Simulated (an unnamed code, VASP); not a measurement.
# NaSrH3 in two plane-wave programs, part 3 of 3

Wanted: the spread between two codes on one cell, functional and k mesh. The cell is generated by rule, not measured, and may not be a known phase. The cell is taken from a series of runs on this material, whose earlier steps may have relaxed, scaled, displaced or heated it; both programs get it as it stands.

VASP 6.6.1 and the unnamed code.

So far: Starting point; the unnamed code: zone-centre phonons, PBEsol; VASP: zone-centre phonons, PBEsol.

### Step 3. VASP: zone-centre phonons, PBEsol (continued)

Level of this step: PBEsol; plane waves and PAW (Na_pv, Sr_sv, H); invented cell (VASP).

Numbers of over 12 decimals in the logs are rounded to 6 here.

From OUTCAR (step 3):

```text
ion  position               nearest neighbor table
   1  0.301  0.051  0.250-   4 3.55   3 3.55   4 3.94   3 3.94   3 3.94   4 3.94
   2  0.699  0.949  0.750-   3 3.55   4 3.55   4 3.94   3 3.94   3 3.94   4 3.94
   3  0.500  0.500  0.000-   8 2.37   7 2.37  10 2.37   9 2.37   5 2.52   6 2.52   1 3.55   2 3.55
                             2 3.94   1 3.94   2 3.94   1 3.94   4 4.41   4 4.41   4 4.41   4 4.41
   4  0.000  0.500  0.500-   7 2.37   8 2.37  10 2.37   9 2.37   5 2.52   6 2.52   2 3.55   1 3.55
                             2 3.94   1 3.94   2 3.94   1 3.94   3 4.41   3 4.41   3 4.41   3 4.41
   5  0.071  0.321  0.750-   3 2.52   4 2.52
   6  0.929  0.679  0.250-   3 2.52   4 2.52
   7  0.346  0.000  0.846-   3 2.37   4 2.37
   8  0.654  0.000  0.154-   4 2.37   3 2.37
   9  0.346  0.500  0.346-   3 2.37   4 2.37
  10  0.654  0.500  0.654-   3 2.37   4 2.37

  LATTYP: Found a body centered orthorhombic cell.
 ALAT       =     6.0820160860
 B/A-ratio  =     1.0519369587
 C/A-ratio  =     1.4937452001

 Subroutine GETGRP returns: Found  8 space group operations
 (whereof  4 operations were pure point group operations)

The static configuration has the point symmetry C_2h.
 The point group associated with its full space group is D_2h.

 Found     46 irreducible k-points:

   k-points           NKPTS =     46   k-points in BZ     NKDIM =     46   number of bands    NBANDS=     30

   dimension x,y,z NGX =    48 NGY =   48 NGZ =   48
   dimension x,y,z NGXF=    96 NGYF=   96 NGZF=   96

   ENCUT  =  500.0 eV  36.75 Ry    6.06 a.u.  11.55 11.55 11.55*2*pi/ulx,y,z

   NELECT =      40.0000    total number of electrons

 k-points in reciprocal lattice and weights: Automatic mesh
   0.00000000  0.00000000  0.00000000       0.005
   0.16666667  0.00000000 -0.00000000       0.019
   0.33333333  0.00000000 -0.00000000       0.019
   0.50000000  0.00000000  0.00000000       0.009
   0.00000000  0.16666667 -0.00000000       0.019
   0.16666667  0.16666667 -0.00000000       0.037
   0.33333333  0.16666667  0.00000000       0.037
   0.50000000  0.16666667 -0.00000000       0.037
  -0.33333333  0.16666667  0.00000000       0.037
[...]
-0.33333333 -0.33333333  0.33333333       0.009
   0.50000000  0.50000000  0.50000000       0.005

 average (electrostatic) potential at core
       1 -49.1283       2 -49.1283       3 -40.1558       4 -40.1558       5 -33.6504
       6 -33.6504       7 -33.8944       8 -33.8944       9 -33.8944      10 -33.8944

   2 f  =   32.472573 THz   204.031192 2PiTHz 1083.168434 cm-1   134.295710 meV
             X         Y         Z           dx          dy          dz
      0.000000  2.271246  0.308267     0.000000    0.000000    0.000000
      3.198949  2.271246  2.732741    -0.000000    0.000000    0.000000
      0.000000  0.000000  3.041008     0.000000   -0.000000    0.000000
      3.198949  0.000000  0.000000     0.000000    0.000000    0.000000
      3.198949  2.271246 -1.087450     0.000000   -0.000000    0.000000
     -0.000000  2.271246  4.128458     0.000000    0.000000    0.000000
      1.599474  5.413113 -1.520504    -0.357561   -0.000000   -0.349499
     -1.599474  3.671869  1.520504     0.357561    0.000000    0.349499
      1.599474  0.870622  1.520504    -0.357561   -0.000000    0.349499
      1.599474  3.671869  1.520504     0.357561   -0.000000   -0.349499

   3 f  =   32.452545 THz   203.905352 2PiTHz 1082.500371 cm-1   134.212880 meV
             X         Y         Z           dx          dy          dz
      0.000000  2.271246  0.308267     0.000000    0.000000   -0.007015
      3.198949  2.271246  2.732741     0.000000    0.000000   -0.007015
      0.000000  0.000000  3.041008     0.000000    0.026993   -0.055277
      3.198949  0.000000  0.000000     0.000000   -0.026993   -0.055277
      3.198949  2.271246 -1.087450     0.000000   -0.000000   -0.072190
     -0.000000  2.271246  4.128458     0.000000    0.000000   -0.072190
      1.599474  5.413113 -1.520504     0.385258   -0.000000    0.311535
     -1.599474  3.671869  1.520504     0.385258    0.000000    0.311535
      1.599474  0.870622  1.520504    -0.385258   -0.000000    0.311535
      1.599474  3.671869  1.520504    -0.385258    0.000000    0.311535

   4 f  =   31.582443 THz   198.438342 2PiTHz 1053.476905 cm-1   130.614431 meV
             X         Y         Z           dx          dy          dz
      0.000000  2.271246  0.308267     0.010326   -0.000000    0.000000
      3.198949  2.271246  2.732741     0.010326    0.000000    0.000000
      0.000000  0.000000  3.041008     0.065463   -0.000000    0.000000
      3.198949  0.000000  0.000000     0.065463    0.000000    0.000000
      3.198949  2.271246 -1.087450     0.026475    0.000000    0.000000
     -0.000000  2.271246  4.128458     0.026475    0.000000    0.000000
      1.599474  5.413113 -1.520504    -0.344493    0.000000   -0.358857
     -1.599474  3.671869  1.520504    -0.344493   -0.000000   -0.358857
      1.599474  0.870622  1.520504    -0.344493    0.000000    0.358857
      1.599474  3.671869  1.520504    -0.344493    0.000000    0.358857

   5 f  =   24.670451 THz   155.009017 2PiTHz  822.917674 cm-1   102.028742 meV
             X         Y         Z           dx          dy          dz
      0.000000  2.271246  0.308267     0.000000    0.013910    0.000000
      3.198949  2.271246  2.732741    -0.000000   -0.013910    0.000000
      0.000000  0.000000  3.041008     0.000000    0.000000    0.000000
      3.198949  0.000000  0.000000     0.000000    0.000000    0.000000
      3.198949  2.271246 -1.087450     0.000000    0.690089   -0.000000
     -0.000000  2.271246  4.128458    -0.000000   -0.690089    0.000000
      1.599474  5.413113 -1.520504    -0.004858   -0.000000   -0.108482
     -1.599474  3.671869  1.520504     0.004858    0.000000    0.108482
      1.599474  0.870622  1.520504     0.004858   -0.000000   -0.108482
      1.599474  3.671869  1.520504    -0.004858    0.000000    0.108482

   6 f  =   24.459601 THz   153.684205 2PiTHz  815.884466 cm-1   101.156736 meV
             X         Y         Z           dx          dy          dz
      0.000000  2.271246  0.308267    -0.000000    0.000000    0.006709
      3.198949  2.271246  2.732741    -0.000000   -0.000000   -0.006709
      0.000000  0.000000  3.041008     0.000000   -0.000000   -0.000000
      3.198949  0.000000  0.000000     0.000000   -0.000000   -0.000000
      3.198949  2.271246 -1.087450    -0.000000    0.000000    0.276622
     -0.000000  2.271246  4.128458    -0.000000   -0.000000   -0.276622
      1.599474  5.413113 -1.520504     0.000000    0.460128   -0.000000
     -1.599474  3.671869  1.520504     0.000000   -0.460128    0.000000
      1.599474  0.870622  1.520504    -0.000000    0.460128   -0.000000
      1.599474  3.671869  1.520504    -0.000000   -0.460128    0.000000

   7 f  =   23.522335 THz   147.795187 2PiTHz  784.620626 cm-1    97.280516 meV
             X         Y         Z           dx          dy          dz
      0.000000  2.271246  0.308267     0.000000   -0.012170    0.000000
      3.198949  2.271246  2.732741    -0.000000   -0.012170    0.000000
      0.000000  0.000000  3.041008    -0.000000   -0.043072   -0.018008
      3.198949  0.000000  0.000000     0.000000   -0.043072    0.018008
      3.198949  2.271246 -1.087450     0.000000    0.687272   -0.000000
     -0.000000  2.271246  4.128458    -0.000000    0.687272    0.000000
      1.599474  5.413113 -1.520504     0.000000   -0.112539   -0.000000
     -1.599474  3.671869  1.520504    -0.000000   -0.112539    0.000000
      1.599474  0.870622  1.520504    -0.000000   -0.112539   -0.000000
      1.599474  3.671869  1.520504     0.000000   -0.112539    0.000000

   8 f  =   23.333498 THz   146.608691 2PiTHz  778.321711 cm-1    96.499550 meV
             X         Y         Z           dx          dy          dz
      0.000000  2.271246  0.308267    -0.019267   -0.000000   -0.000000
      3.198949  2.271246  2.732741     0.019267   -0.000000   -0.000000
      0.000000  0.000000  3.041008    -0.000000   -0.000000   -0.000000
      3.198949  0.000000  0.000000     0.000000   -0.000000    0.000000
      3.198949  2.271246 -1.087450    -0.211830    0.000000    0.000000
     -0.000000  2.271246  4.128458     0.211830    0.000000    0.000000
      1.599474  5.413113 -1.520504    -0.000000   -0.476842    0.000000
     -1.599474  3.671869  1.520504     0.000000    0.476842   -0.000000
      1.599474  0.870622  1.520504    -0.000000    0.476842    0.000000
      1.599474  3.671869  1.520504    -0.000000   -0.476842    0.000000

   9 f  =   21.190635 THz   133.144684 2PiTHz  706.843487 cm-1    87.637384 meV
             X         Y         Z           dx          dy          dz
      0.000000  2.271246  0.308267    -0.000000   -0.000000    0.042542
      3.198949  2.271246  2.732741    -0.000000    0.000000    0.042542
      0.000000  0.000000  3.041008     0.000000    0.008379    0.032268
      3.198949  0.000000  0.000000     0.000000   -0.008379    0.032268
      3.198949  2.271246 -1.087450    -0.000000   -0.000000   -0.671327
     -0.000000  2.271246  4.128458     0.000000    0.000000   -0.671327
      1.599474  5.413113 -1.520504    -0.127664    0.000000    0.083073
     -1.599474  3.671869  1.520504    -0.127664   -0.000000    0.083073
      1.599474  0.870622  1.520504     0.127664    0.000000    0.083073
      1.599474  3.671869  1.520504     0.127664   -0.000000    0.083073
    [... 271 further lines ...]
      1.599474  0.870622  1.520504     0.349499   -0.000000    0.357561
      1.599474  3.671869  1.520504    -0.349499   -0.000000   -0.357561

 MACROSCOPIC STATIC DIELECTRIC TENSOR IONIC CONTRIBUTION
 ------------------------------------------------------
           8.650542     0.000000    -0.000000
           0.000000     8.826389    -0.000000
          -0.000000    -0.000000     4.966839
 ------------------------------------------------------

 ELASTIC MODULI CONTR FROM IONIC RELAXATION (kBar)
 Direction    XX          YY          ZZ          XY          YZ          ZX
 --------------------------------------------------------------------------------
 XX         -32.2160     10.9024    -32.0875     -0.0000      0.0000      0.0000
 YY          10.9024    -42.6769     18.8867     -0.0000     -0.0000     -0.0000
 ZZ         -32.0875     18.8867    -34.0315     -0.0000      0.0000      0.0000
 XY          -0.0000     -0.0000     -0.0000    -58.2500     -0.0000     -0.0000
 YZ           0.0000     -0.0000      0.0000     -0.0000    -91.5975     -0.0000
 ZX           0.0000     -0.0000      0.0000     -0.0000     -0.0000    -77.8741
 --------------------------------------------------------------------------------

 PIEZOELECTRIC TENSOR IONIC CONTR  for field in x, y, z        (C/m^2)
          XX          YY          ZZ          XY          YZ          ZX
  --------------------------------------------------------------------------------
  x    -0.00000     0.00000    -0.00000    -0.00000     0.00000     0.00000
  y    -0.00000    -0.00000    -0.00000     0.00000     0.00000    -0.00000
  z    -0.00000    -0.00000    -0.00000     0.00000    -0.00000     0.00000
```

With imaginary modes the cell is no minimum, so the ionic parts of its dielectric, piezoelectric and elastic tensors have no meaning.

### Step 4. Side by side

Known differences besides the potentials themselves: fixed occupations in the unnamed code, narrow Gaussian smearing in VASP; VASP's response is taken on the typed mesh, the unnamed code refines its own for the field response alone; the data sets hold 44 valence electrons in the unnamed code (on its PAW soft_1 files) and 40 in VASP; the cutoff is 420 eV in the unnamed code and 500 eV in VASP; the unnamed code makes its cores anew for this functional, VASP keeps those of its PBE data sets. Total energies have different zeros and are not compared.

Both answers:

```
                                              quantity  unnamed   VASP  difference
                                                 ε∞ xx    3.46    3.46     -0.22 %
                                                 ε∞ yy    3.45    3.45     -0.22 %
                                                 ε∞ zz    3.40    3.41     -0.22 %
         Born charge of Na1 (mean of the diagonal) (e)    1.05    1.05        0.00
         Born charge of Sr3 (mean of the diagonal) (e)    1.96    1.96        0.00
          Born charge of H5 (mean of the diagonal) (e)   -1.03   -1.03        0.00
optical mode 1 (imaginary, printed as negative) (cm⁻¹)  -149.2  -146.4        -2.8
optical mode 2 (imaginary, printed as negative) (cm⁻¹)  -139.6  -145.3        +5.6
                                 optical mode 3 (cm⁻¹)    96.7    97.0     -0.37 %
                                 optical mode 4 (cm⁻¹)   102.5   102.4     +0.10 %
                                 optical mode 5 (cm⁻¹)   114.1   113.8     +0.28 %
                                 optical mode 6 (cm⁻¹)   122.7   122.6     +0.09 %
                                 optical mode 7 (cm⁻¹)   125.5   125.6     -0.10 %
                                 optical mode 8 (cm⁻¹)   137.3   136.8     +0.32 %
                                 optical mode 9 (cm⁻¹)   152.9   154.3     -0.89 %
                                optical mode 10 (cm⁻¹)   154.2   154.3     -0.07 %
                                optical mode 11 (cm⁻¹)   164.5   165.4     -0.52 %
                                optical mode 12 (cm⁻¹)   331.0   332.0     -0.30 %
                                optical mode 13 (cm⁻¹)   450.9   453.5     -0.59 %
                                optical mode 14 (cm⁻¹)   464.2   466.5     -0.50 %
                                optical mode 15 (cm⁻¹)   486.1   488.1     -0.40 %
                                optical mode 16 (cm⁻¹)   547.9   550.1     -0.39 %
                                optical mode 17 (cm⁻¹)   614.2   618.1     -0.62 %
                                optical mode 18 (cm⁻¹)   690.5   695.4     -0.70 %
                                optical mode 19 (cm⁻¹)   702.2   706.8     -0.65 %
                                optical mode 20 (cm⁻¹)   774.1   778.3     -0.54 %
```

Modes are paired by rising frequency, not by their patterns, so a pair may set unlike modes beside each other; they are those without the splitting of longitudinal modes.

### Step 5. Results

```
r.m.s. difference of the optical zone-centre modes, each program's sorted by frequency (zone-centre phonons, PBEsol) : 4.9 cm⁻¹
difference in optical mode 9 (zone-centre phonons, PBEsol)                                                           : -0.9 %
```

What this shows: The r.m.s. difference of the optical zone-centre modes, each program's sorted by frequency is 4.9 cm⁻¹ (zone-centre phonons, PBEsol). The data sets hold unlike numbers of valence electrons (44 in the unnamed code and 40 in VASP), so part of the differences may come from the potentials. Among the rows given in per cent, the largest difference of the zone-centre phonons, PBEsol pair is in optical mode 9, -0.9 %. How closely two codes agree says nothing of how well the functional describes the real material.

Measured cost of the runs behind these results (PBEsol, NaSrH3, 10 atoms, k-mesh 6×6×6), on shared hosts:

| program | run | cutoff | hardware | wall time |
| --- | --- | --- | --- | --- |
| VASP | DFPT phonons and dielectric response | 500 eV | 2 MPI ranks of AMD EPYC 9R45 (Zen 5) | not given |
| unnamed code | DFPT phonons | 420 eV | 4 threads of Arm Neoverse V2 | 4.1 min |

[Lines on the potential files, build, host, timing and source positions are cut from VASP's logs without a mark.]

[Logs are printed without paths, hosts, clocks, repeated set-up lines and the standing remarks that a program may print on its own settings, such as how far it seeks lower states.]

[Hosts, paths, dates, database ids (printed as entryN), source tags and the programs' standing remarks are cut or masked in the printed files.]

[VASP runs that did not converge can be left out without a line of their own.]
